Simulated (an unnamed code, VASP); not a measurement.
# Ga12Ge13O44 (amorphous 32Ga2O3-68GeO2 (mol %)): VASP beside the unnamed code, part 2 of 4

Wanted: the spread between two codes on one cell, functional and k mesh. Of the first pair: The cell is taken from a series of runs on this material, whose earlier steps may have relaxed, scaled, displaced or heated it; both programs get it as it stands.

VASP 6.6.1 and the unnamed code.

So far. Step 2 (VASP: single point, revPBE, pair 1): The run ends at a pressure of -0.38 GPa, with forces up to 0.12 eV/Å.

**3. The unnamed code: single point, revPBE, pair 1**

Level of this step: the unnamed code beside VASP: Kohn-Sham DFT, plane waves, revPBE (unnamed code).

The unnamed code runs on its PAW soft_1 files.

The same cell, functional, mesh and smearing now go to the unnamed code, which takes its cutoff from its data sets.

The input, input.yaml:

```yaml
crystal:
  lattice:
    - [9.74528, 0.15172, -0.25994]
    - [0.15172, 10.02688, 0.0321]
    - [-0.25994, 0.0321, 9.42669]
  atoms:
    - { symbol: Ga, position: [0.88707, 0.9041, 0.57567] }
    - { symbol: Ga, position: [0.29586, 0.65458, 0.71088] }
    - { symbol: Ga, position: [0.6427, 0.083, 0.71679] }
    - { symbol: Ga, position: [0.58659, 0.37097, 0.80369] }
    - { symbol: Ga, position: [0.04487, 0.79808, 0.8811] }
    - { symbol: Ga, position: [0.9492, 0.57686, 0.62834] }
    - { symbol: Ga, position: [0.12173, 0.12187, 0.64093] }
    - { symbol: Ga, position: [0.3159, 0.25223, 0.81475] }
    - { symbol: Ga, position: [0.00808, 0.11672, 0.36464] }
    - { symbol: Ga, position: [0.92354, 0.32863, 0.81078] }
    - { symbol: Ga, position: [0.78001, 0.32446, 0.12812] }
    - { symbol: Ga, position: [0.75978, 0.31017, 0.47969] }
    - { symbol: Ge, position: [0.59106, 0.55943, 0.53941] }
    - { symbol: Ge, position: [0.32396, 0.60301, 0.30315] }
    - { symbol: Ge, position: [0.62579, 0.76332, 0.75527] }
    - { symbol: Ge, position: [0.81623, 0.60014, 0.30746] }
    - { symbol: Ge, position: [0.33779, 0.92352, 0.87514] }
    - { symbol: Ge, position: [0.20832, 0.39043, 0.52385] }
    - { symbol: Ge, position: [0.28261, 0.87556, 0.44924] }
    - { symbol: Ge, position: [0.76731, 0.91081, 0.22552] }
    - { symbol: Ge, position: [0.52401, 0.06772, 0.38013] }
    - { symbol: Ge, position: [0.84808, 0.58992, 0.96145] }
    - { symbol: Ge, position: [0.43323, 0.39148, 0.07432] }
    - { symbol: Ge, position: [0.27125, 0.11667, 0.15097] }
    - { symbol: Ge, position: [0.90942, 0.07858, 0.96136] }
    - { symbol: O, position: [0.58806, 0.32203, 0.14677] }
    - { symbol: O, position: [0.95319, 0.6201, 0.42982] }
    - { symbol: O, position: [0.971, 0.71002, 0.02602] }
    - { symbol: O, position: [0.60168, 0.39434, 0.60794] }
    - { symbol: O, position: [0.45858, 0.63478, 0.43024] }
    - { symbol: O, position: [0.45844, 0.92781, 0.46586] }
    - { symbol: O, position: [0.09492, 0.2613, 0.48305] }
    - { symbol: O, position: [0.71347, 0.91131, 0.67349] }
    - { symbol: O, position: [0.28433, 0.06143, 0.76089] }
    - { symbol: O, position: [0.16214, 0.53392, 0.63619] }
    - { symbol: O, position: [0.09946, 0.09572, 0.18848] }
    - { symbol: O, position: [0.8413, 0.24176, 0.31315] }
    - { symbol: O, position: [0.04275, 0.9833, 0.88864] }
    - { symbol: O, position: [0.74396, 0.41641, 0.9123] }
    - { symbol: O, position: [0.33998, 0.97818, 0.05556] }
    - { symbol: O, position: [0.41942, 0.4259, 0.88516] }
    - { symbol: O, position: [0.61766, 0.01308, 0.2362] }
    - { symbol: O, position: [0.51062, 0.89398, 0.82648] }
    - { symbol: O, position: [0.70267, 0.69892, 0.91705] }
    - { symbol: O, position: [0.80863, 0.15045, 0.80721] }
    - { symbol: O, position: [0.23623, 0.45937, 0.35318] }
    - { symbol: O, position: [0.25541, 0.80655, 0.6126] }
    - { symbol: O, position: [0.10782, 0.25556, 0.78681] }
    - { symbol: O, position: [0.7219, 0.66365, 0.61479] }
    - { symbol: O, position: [0.52821, 0.19334, 0.81753] }
    - { symbol: O, position: [0.37925, 0.55136, 0.13513] }
    - { symbol: O, position: [0.69582, 0.4896, 0.38633] }
    - { symbol: O, position: [0.49057, 0.63365, 0.70867] }
    - { symbol: O, position: [0.2459, 0.76427, 0.87856] }
    - { symbol: O, position: [0.17203, 0.01723, 0.46016] }
    - { symbol: O, position: [0.89376, 0.93341, 0.36579] }
    - { symbol: O, position: [0.81096, 0.96662, 0.05579] }
    - { symbol: O, position: [0.94414, 0.07807, 0.57565] }
    - { symbol: O, position: [0.30196, 0.26304, 0.03864] }
    - { symbol: O, position: [0.87951, 0.3882, 0.6166] }
    - { symbol: O, position: [0.97239, 0.76557, 0.68919] }
    - { symbol: O, position: [0.24492, 0.76615, 0.29925] }
    - { symbol: O, position: [0.84757, 0.50688, 0.14555] }
    - { symbol: O, position: [0.38224, 0.16297, 0.30049] }
    - { symbol: O, position: [0.92764, 0.2465, 0.02575] }
    - { symbol: O, position: [0.71877, 0.74143, 0.23936] }
    - { symbol: O, position: [0.96463, 0.51993, 0.83372] }
    - { symbol: O, position: [0.3412, 0.30924, 0.62509] }
    - { symbol: O, position: [0.63575, 0.1488, 0.51219] }
kpoints:
  mp_grid: { grid: [1, 1, 1] }
hamiltonian:
  xc: revpbe
  pseudopotentials: { kind: paw, paw: { folder: soft_1 } }
scf:
  occupations: { method: gaussian, width: 0.05 }
output:
  forces: true
  stress: true
  populations: true
  dos:
    method: { smearing: { sigma: 0.15 } }
    de: 0.1
    projected: { site_lists: { Ga: [Ga], Ge: [Ge], O: [O] } }
  eigenvalues: true
  write_density: true
  write_potential: true
  volumetric_format: npy
```

Started as:

```console
$ dft run input.yaml --threads 4 --pin off --max-ram 8192MiB --backend cpu --events-out ev --progress --plain --runs-dir out
```

Numbers of over 12 decimals in the logs are rounded to 6 here.

Log:

```text
Engine: dft, aarch64-unknown-linux-gnu
Pseudopotentials: kind: paw
Pseudopotential: Ga, paw, valence charge 13, recommended cutoff 420 eV (normal), soft_1/Ga.paw
Pseudopotential: Ge, paw, valence charge 14, recommended cutoff 420 eV (normal), soft_1/Ge.paw
Pseudopotential: O, paw, valence charge 6, recommended cutoff 420 eV (normal), soft_1/O.paw
Functional definition: revPBE
  parameter kappa = 1.245
  parameter beta = 0.066725
  exchange = pbe_x(kappa = kappa, mu = beta*pi^2/3)
  correlation = pbe_c(beta = beta)
Crystal: 69 atoms, lattice volume = 920.220 Å³
Basis set: ecut = 420 eV, 17965 PW (Γ), exchange–correlation on 144×144×128 points (8 copies of the dense FFT grid, shifted against one another)
Bands: 370, of which v1, the nominal top of the filled ones, is band 301 counted from 1 (300 counted from 0)
Symmetry: 1 space group operations
Space group: P1 (ITA 1), of the structure as read, at distance tolerance 9.7e-5 Å
k-points: 1
Non-local potential: Ga, projectors of the file, l = 0: 2, l = 1: 2, l = 2: 3, l = 3: 1
Non-local potential: Ge, projectors of the file, l = 0: 2, l = 1: 2, l = 2: 3, l = 3: 1
Non-local potential: O, projectors of the file, l = 0: 2, l = 1: 2, l = 2: 1
PAW form: soft (Blöchl's): semilocal exchange-correlation on the pseudo side does not see the compensation charge
PAW frozen core: Ga, regenerated for the run's functional, and the local potential with it (the file was generated under x = pbe(κ = 0.804, μ = 0.219515), c = pbe(β = 0.066725))
PAW frozen core: Ge, regenerated for the run's functional, and the local potential with it (the file was generated under x = pbe(κ = 0.804, μ = 0.219515), c = pbe(β = 0.066725))
PAW frozen core: O, regenerated for the run's functional, and the local potential with it (the file was generated under x = pbe(κ = 0.804, μ = 0.219515), c = pbe(β = 0.066725))
PAW one-centre angular grid: Ga, 590 points (default); XC on 64 Gauss nodes
PAW one-centre angular grid: Ge, 590 points (default); XC on 64 Gauss nodes
PAW one-centre angular grid: O, 110 points (default); XC on 64 Gauss nodes
Initial density: superposition of atomic densities (chi_scale 0.1, normalization cell, long waves kept (reshape's long-wave potential 0.64 eV rms))
Initial wavefunctions: pseudopotential atomic-orbital guess
Functional: x = revpbe(κ = 1.245, μ = 0.219515), c = pbe(β = 0.066725)
SCF iter   1: F=—  HF=-126373.163671 eV  |F-HF|=—  |Δ(HF+E_count)|=         —  Δρ=1.05e-1  dr2=6.62e1  ethr=3.10e-3  ⟨swp⟩=5.0  Hψ=1366  notcnv=0  defer=38
preconditioner: auto → Resta (q_TF=auto, 2.542 Å⁻¹)  ε∞=3.2  [insulator: Δε(μ)=1.910 eV  Ē_g=20.073 eV  σ=0.050 eV  W_gap=1.00  n_scr=252 (ndim 8)  ℏωp=30.0 eV  f_vac=0.106  D(μ)=0.00/eV (n_scr^D=0)  ε∞_Penn≈3.2]
SCF iter   2: F=—  HF=-126356.639752 eV  |F-HF|=—  |Δ(HF+E_count)|=    1.65e1  Δρ=4.70e-2  dr2=1.13e1  ethr=3.10e-3  ⟨swp⟩=2.0  Hψ=656  notcnv=0  defer=65
SCF iter   3: F=—  HF=-126353.656370 eV  |F-HF|=—  |Δ(HF+E_count)|=    2.98e0  Δρ=1.56e-2  dr2=2.14e0  ethr=1.88e-3  ⟨swp⟩=3.0  Hψ=425  notcnv=0  defer=65
SCF iter   4: F=—  HF=-126353.423780 eV  |F-HF|=—  |Δ(HF+E_count)|=   2.33e-1  Δρ=4.89e-3  dr2=2.00e-1  ethr=3.56e-4  ⟨swp⟩=2.0  Hψ=621  notcnv=0  defer=65
SCF iter   5: F=—  HF=-126353.539638 eV  |F-HF|=—  |Δ(HF+E_count)|=   1.16e-1  Δρ=3.55e-3  dr2=9.62e-2  ethr=3.33e-5  ⟨swp⟩=2.0  Hψ=560  notcnv=0  defer=65
SCF iter   6: F=—  HF=-126353.570882 eV  |F-HF|=—  |Δ(HF+E_count)|=   3.12e-2  Δρ=8.56e-4  dr2=7.56e-3  ethr=1.60e-5  ⟨swp⟩=2.0  Hψ=540  notcnv=0  defer=65
SCF iter   7: F=—  HF=-126353.572880 eV  |F-HF|=—  |Δ(HF+E_count)|=   2.00e-3  Δρ=3.34e-4  dr2=1.22e-3  ethr=1.26e-6  ⟨swp⟩=2.0  Hψ=606  notcnv=0  defer=65
SCF iter   8: F=—  HF=-126353.575252 eV  |F-HF|=—  |Δ(HF+E_count)|=   2.37e-3  Δρ=1.95e-4  dr2=3.50e-4  ethr=2.02e-7  ⟨swp⟩=2.0  Hψ=541  notcnv=0  defer=65
SCF iter   9: F=—  HF=-126353.575464 eV  |F-HF|=—  |Δ(HF+E_count)|=   2.11e-4  Δρ=1.07e-4  dr2=9.99e-5  ethr=5.82e-8  ⟨swp⟩=2.0  Hψ=605  notcnv=0  defer=65
SCF iter  10: F=—  HF=-126353.576598 eV  |F-HF|=—  |Δ(HF+E_count)|=   1.13e-3  Δρ=2.88e-5  dr2=9.31e-6  ethr=1.66e-8  ⟨swp⟩=2.0  Hψ=618  notcnv=0  defer=65
SCF iter  11: F=—  HF=-126353.576611 eV  |F-HF|=—  |Δ(HF+E_count)|=   1.33e-5  Δρ=2.30e-5  dr2=4.41e-6  ethr=1.55e-9  ⟨swp⟩=2.0  Hψ=605  notcnv=0  defer=65
SCF iter  12: F=—  HF=-126353.576612 eV  |F-HF|=—  |Δ(HF+E_count)|=   9.78e-7  Δρ=5.98e-6  dr2=3.55e-7  ethr=7.32e-10  ⟨swp⟩=2.0  Hψ=600  notcnv=0  defer=65
SCF iter  13: F=—  HF=-126353.576613 eV  |F-HF|=—  |Δ(HF+E_count)|=   5.77e-7  Δρ=3.63e-6  dr2=1.07e-7  ethr=1.66e-11  ⟨swp⟩=17.0  Hψ=3149  notcnv=0
SCF iter  14: F=-126353.576613 eV  HF=-126353.576613 eV  |F-HF|=1.66e-8  |Δ(HF+E_count)|=   4.01e-8  Δρ=1.26e-6  dr2=1.45e-8  ethr=1.66e-11  ⟨swp⟩=8.0  Hψ=2137  notcnv=0
[...]
atom   9  Ga     0.00770835     0.00071891     0.00202442
  atom  10  Ga     0.00225510    -0.00719573     0.00117194
  atom  11  Ga    -0.00552076     0.00023456    -0.00768409
  atom  12  Ga     0.00126973    -0.00232027    -0.00141668
  atom  13  Ge    -0.00088556     0.00236994     0.00068238
  atom  14  Ge    -0.00441207    -0.00497145    -0.00212352
  atom  15  Ge     0.00611195     0.00069913    -0.00963483
  atom  16  Ge     0.00464920     0.00044875     0.00424300
  atom  17  Ge     0.00017791     0.00037488    -0.00009319
  atom  18  Ge    -0.00077763    -0.00451916    -0.00689570
  atom  19  Ge     0.00069889     0.00423248    -0.00119432
  atom  20  Ge     0.00129579     0.00532279     0.00307298
  atom  21  Ge     0.00121721    -0.00197020     0.00478553
  atom  22  Ge    -0.00241148     0.00487932     0.00099493
  atom  23  Ge    -0.00168126     0.00287282     0.00165011
  atom  24  Ge    -0.00303832    -0.00260940    -0.00475524
  atom  25  Ge    -0.00102698     0.00522319    -0.00320187
  atom  26  O      0.00244818    -0.00244316     0.00190677
  atom  27  O     -0.00004690     0.00120318    -0.00389614
  atom  28  O     -0.00063166    -0.00213548    -0.00077280
  atom  29  O     -0.00071631    -0.00269713     0.00743602
  atom  30  O      0.00217067     0.00109861     0.00322316
  atom  31  O     -0.00003453     0.00216851    -0.00225975
  atom  32  O      0.00276586     0.00002712    -0.00203534
[...]
atom  62  O     -0.00006730     0.00283339     0.00206057
  atom  63  O      0.00227634     0.00770814     0.00054570
  atom  64  O      0.00118581     0.00319501     0.00090570
  atom  65  O      0.00154552    -0.00355395    -0.00431061
  atom  66  O      0.00015198     0.00148003    -0.00272059
  atom  67  O      0.00561033    -0.00012606    -0.00272054
  atom  68  O      0.00173998    -0.00140437     0.00147749
  atom  69  O      0.00064810    -0.00214690    -0.00034903
  max |Σ_I F_I| component: 4.37e-5 eV/Å
--- Stress (GPa, compression-positive) ---
        0.006104       0.005916      -0.009355
        0.005915       0.006582       0.008249
       -0.009355       0.008249      -0.017524
  P = ⅓ Tr σ = -0.0016 GPa (-0.016 kbar)
--- Band table (eV) ---
  k-point 0: bands = [... 297 lower, 4.9929, 5.1009, 5.1843, 5.2677, 6.8310, 8.8248, 8.8769, 9.0991, ... 65 higher]
--- Löwdin populations: 69 sites ---
  site symbol       q [e]
     0     Ga     11.8857
     1     Ga     11.8879
     2     Ga     11.8960
     3     Ga     11.9181
     4     Ga     11.8990
     5     Ga     11.9410
     6     Ga     11.9202
     7     Ga     11.9290
     8     Ga     11.9144
     9     Ga     11.9469
    10     Ga     11.9059
    11     Ga     11.9111
    12     Ge     12.5393
    13     Ge     12.4712
    14     Ge     12.5307
    15     Ge     12.5137
    16     Ge     12.4969
    17     Ge     12.5230
    18     Ge     12.5187
    19     Ge     12.4781
    20     Ge     12.4969
    21     Ge     12.5446
    22     Ge     12.5091
    23     Ge     12.5076
[...]
61      O      6.6522
    62      O      6.6438
    63      O      6.6749
    64      O      6.6331
    65      O      6.6630
    66      O      6.6613
    67      O      6.6957
    68      O      6.6603
  spilling = 0.004602 (of n_electrons = 602.000000)
```

Elapsed: 22 s, on 4 threads of Arm Neoverse V1, shared host; peak memory 1.3 GiB.

In the SCF lines HF is the Harris–Foulkes energy and dr2 the Hartree energy of the density residual, in eV; the loop may stop once dr2 is under the threshold and the program's other checks hold. Hψ counts applications of the Hamiltonian.

**4. Comparison**

Known differences besides the potentials themselves: the cutoff is 420 eV in the unnamed code and 600 eV in VASP (PREC = Accurate, projectors in real space); the unnamed code makes its cores anew for this functional, VASP keeps those of its PBE data sets. Total energies have different zeros and are not compared.

Compared:

```tsv
quantity	unnamed code	VASP	difference
pressure (GPa)	0.00	-0.38	+0.37
gap on the k mesh (eV)	1.563	1.541	+0.022
```

Forces on 7 of the 69 atoms, those with the largest forces and the largest differences (eV/Å; atoms numbered as in POSCAR):

```tsv
atom	unnamed code x, y, z	VASP x, y, z
Ge19	0.001, 0.004, -0.001	-0.033, 0.015, 0.090
O27	0.000, 0.001, -0.004	-0.054, -0.002, -0.070
O32	0.003, 0.000, -0.002	0.061, 0.101, 0.000
O34	-0.001, -0.001, -0.001	0.022, -0.081, 0.044
O47	-0.001, 0.002, -0.001	0.029, 0.027, -0.091
O55	-0.001, -0.004, 0.000	0.067, -0.084, -0.021
O56	-0.002, -0.002, -0.003	-0.053, -0.024, -0.070
```

The forces differ by 33 meV/Å r.m.s., where the r.m.s. force is 0.003 eV/Å in the unnamed code and 0.033 eV/Å in VASP: the atoms lie near their places of rest in the unnamed code, so a percentage would say little (all taken over all components). A gap on the mesh is an upper bound, since the band edges may lie between its points.

**5. The unnamed code: relaxation, revPBE**

The two programs are compared at the cell with which this relaxation starts, whose forces are those of its first step. The cell compared in this pair holds 947.83 Å³, against 920.22 Å³ for the pair before.

The structure compared here is the start of the unnamed-code relaxation; VASP solves that cell, so the two are compared at the walk's first step.

input.yaml, as its differences from that of step 3:

```diff
@@ -2,5 +2,5 @@
   lattice:
-    - [9.74528, 0.15172, -0.25994]
-    - [0.15172, 10.02688, 0.0321]
-    - [-0.25994, 0.0321, 9.42669]
+    - [9.84177, 0.15322, -0.26251]
+    - [0.15322, 10.12616, 0.03242]
+    - [-0.26251, 0.03242, 9.52003]
   atoms:
@@ -84,11 +84,6 @@
   forces: true
+  eigenvalues: true
   stress: true
-  populations: true
-  dos:
-    method: { smearing: { sigma: 0.15 } }
-    de: 0.1
-    projected: { site_lists: { Ga: [Ga], Ge: [Ge], O: [O] } }
-  eigenvalues: true
-  write_density: true
-  write_potential: true
-  volumetric_format: npy
+relax:
+  f_tol: 0.05
+  max_steps: 70
```

Log:

```text
Warning: output.stress: scf.convergence.dr2_threshold = 1e-7 eV (the SCF's general default) is looser than the 6.9e-9 eV advised for a printed stress (1e-10 eV for each atom of the cell: 69). What an SCF threshold leaves in a stress goes as its square root, and in the free energy as the threshold itself, and one threshold admits the most on a small cell: [figures from the program's tests cut] Every solve of this run  [...]
[...]
Crystal: 69 atoms, lattice volume = 947.826 Å³
[...]
- { symbol: O, position: [0.950618, 0.617872, 0.429506] }
    - { symbol: O, position: [0.966558, 0.709138, 0.019455] }
    - { symbol: O, position: [0.603377, 0.395791, 0.609166] }
    - { symbol: O, position: [0.462538, 0.633911, 0.428467] }
    - { symbol: O, position: [0.456615, 0.929220, 0.464132] }
    - { symbol: O, position: [0.100195, 0.259493, 0.488647] }
    - { symbol: O, position: [0.711434, 0.912368, 0.674520] }
[...]
- { symbol: O, position: [0.723212, 0.742319, 0.239588] }
    - { symbol: O, position: [0.961026, 0.520433, 0.830309] }
    - { symbol: O, position: [0.340682, 0.315239, 0.632523] }
    - { symbol: O, position: [0.636061, 0.149457, 0.509411] }
```

It took 92 s on 4 threads of Arm Neoverse V1, shared host; peak memory 1.3 GiB.

[end of part 2 of 4]

[Lines on the potential files, build, host, timing and source positions are cut from VASP's logs without a mark.]

[Logs are printed without paths, hosts, clocks, repeated set-up lines and the standing remarks that a program may print on its own settings, such as how far it seeks lower states.]

[Hosts, paths, dates, database ids (printed as entryN), source tags and the programs' standing remarks are cut or masked in the printed files.]

[VASP runs that did not converge can be left out without a line of their own.]
